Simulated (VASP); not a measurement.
The input files of a VASP run:

### INCAR
```
SYSTEM = Se
PREC = Accurate
ENCUT = 300
EDIFF = 1E-6
NELM = 100
ALGO = Normal
LREAL = .FALSE.
LASPH = .TRUE.
ISMEAR = -1
SIGMA = 0.01
GGA = PE
LMAXMIX = 4
LWAVE = .FALSE.
LCHARG = .FALSE.
ISIF = 2
```

**KPOINTS**
```
Automatic mesh
0
Gamma
6 6 5
0 0 0
```

File POSCAR:
```
Se
4.4206920
  0.5000000000  -0.8660255001   0.0000000000
  0.5000000000   0.8660255001   0.0000000000
  0.0000000000   0.0000000000   1.1327231121
Se
3
Cart
  0.1189835000   0.1940529319   0.7599280778
  0.7745740000  -0.0031159597  -0.0004440275
  0.1064425000  -0.1909369721   0.3732390618
```

POTCAR, in this order: Se (PBE.64 set). Program: vasp_std.

Problem. Write an equivalent input for Quantum ESPRESSO's pw.x.

Solution. One equivalent input (not run):
```
&CONTROL
  calculation = 'scf'
  pseudo_dir = './pseudo'
  outdir = './out'
  tprnfor = .true.
  tstress = .true.
/
&SYSTEM
  ibrav = 0
  nat = 3
  ntyp = 1
  ecutwfc = 86
  occupations = 'smearing'
  smearing = 'fermi-dirac'
  degauss = 0.000735
  input_dft = 'pbe'
/
&ELECTRONS
  conv_thr = 7.3e-08
  electron_maxstep = 100
/
ATOMIC_SPECIES
  Se 78.971 Se.upf
CELL_PARAMETERS angstrom
     2.2103460   -3.8284320    0.0000000
     2.2103460    3.8284320    0.0000000
     0.0000000    0.0000000    5.0074200
ATOMIC_POSITIONS crystal
  Se   0.0069470  0.2310200  0.6708860
  Se   0.7763730  0.7727750 -0.0003920
  Se   0.2166800 -0.0037950  0.3295060
K_POINTS automatic
  6 6 5 0 0 0
```
Limits of the translation: the potentials are each code's own (VASP's PAW set, PseudoDojo norm-conserving files in pw.x), so ENCUT and ecutwfc are chosen apart and not converted; conv_thr bounds pw.x's estimated SCF error, while EDIFF bounds the energy change between steps.

The structure is a typed Se crystal (P3_121). The cell was not relaxed at this level, atoms are displaced from their ideal sites.
